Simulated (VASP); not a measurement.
Input:

```
BaTiO3
1.0
    4.00907     0.00000     0.00000
    0.00000     4.00907     0.00000
    0.00000     0.00000     4.00907
Ba Ti O
1 1 3
Cartesian
  0.00000   0.00000   0.00000
  2.00453   2.00453   2.00453
  2.00453   0.00000   2.00453
  0.00000   2.00453   2.00453
  2.00453   2.00453   0.00000
```

Computed with rev-vdW-DF2, VASP's PBE PAW potentials (set 64) (plane waves; VASP). Run with 520 eV cut-off, 6×6×6 Γ-centred mesh, tetrahedra with Blöchl corrections, potentials Ba_sv Ti_sv O.

Unless said otherwise, spin-orbit coupling is left out, though it shifts the bands of the heavy elements here.

Task: Tabulate the total density of states (states/eV per cell) against energy (eV; zero at the valence-band maximum or, without a gap, the Fermi level).

Result: 
(E (eV), DOS (states/eV)): (-9.98, 11.5); (-9.63, 8.58); (-9.15, 0.00); (-8.79, 0.00); (-8.43, 0.00); (-8.07, 0.00); (-7.59, 0.00); (-7.23, 0.00); (-6.88, 0.00); (-6.52, 0.00); (-6.04, 0.00); (-5.68, 0.00); (-5.32, 0.00); (-4.96, 0.00); (-4.48, 0.01); (-4.13, 2.55); (-3.77, 3.00); (-3.41, 5.26); (-2.93, 4.17); (-2.57, 6.10); (-2.21, 3.83); (-1.85, 2.82); (-1.38, 1.30); (-1.02, 6.60); (-0.66, 6.65); (-0.30, 3.42); (0.18, 0.00); (0.54, 0.00); (0.90, 0.00); (1.25, 0.00); (1.73, 0.06); (2.09, 0.89); (2.45, 1.95); (2.81, 2.18); (3.29, 5.89); (3.65, 3.99); (4.00, 1.08); (4.36, 1.06); (4.84, 1.33); (5.20, 0.90)
Within 2 eV below the valence-band maximum the largest weight inside VASP's projection spheres is O p.

The compound is BaTiO3 in the cubic perovskite structure, the ideal cubic form; the compound distorts at low or room temperature. It was relaxed first.
